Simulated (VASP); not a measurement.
Consider the following.

```yaml
crystal:
  lattice:
    - [4.50562, 0.00000, 0.00000]
    - [0.00000, 3.18595, 0.00000]
    - [0.00000, 0.00000, 24.51014]
  atoms:
    - { symbol: Ga, position: [0.95939, 0.00000, 0.65412] }
    - { symbol: Ga, position: [0.50602, 0.50000, 0.59959] }
    - { symbol: Ga, position: [0.00789, 0.00000, 0.53170] }
    - { symbol: Ga, position: [0.50789, 0.50000, 0.46830] }
    - { symbol: Ga, position: [0.00602, 0.00000, 0.40041] }
    - { symbol: Ga, position: [0.45939, 0.50000, 0.34588] }
    - { symbol: N, position: [0.26028, 0.00000, 0.59796] }
    - { symbol: N, position: [0.75913, 0.50000, 0.66363] }
    - { symbol: N, position: [0.25728, 0.00000, 0.46717] }
    - { symbol: N, position: [0.75728, 0.50000, 0.53283] }
    - { symbol: N, position: [0.25913, 0.00000, 0.33637] }
    - { symbol: N, position: [0.76028, 0.50000, 0.40204] }
```

Level of theory: r2SCAN meta-GGA, VASP's PBE PAW potentials (set 64) (plane waves; VASP). Numerical set-up: PREC = Normal, 450 eV cut-off, 5×6×1 Γ-centred mesh, Gaussian smearing of 0.050 eV, potentials Ga_d N.

### Question
Estimate the energy per atom (σ→0).

### Answer

energy per atom (σ→0): -10.643 eV/atom

The cell is a thin slab with vacuum, built from GaN (zinc blende, a metastable form; wurtzite is the usual one): (110) face.
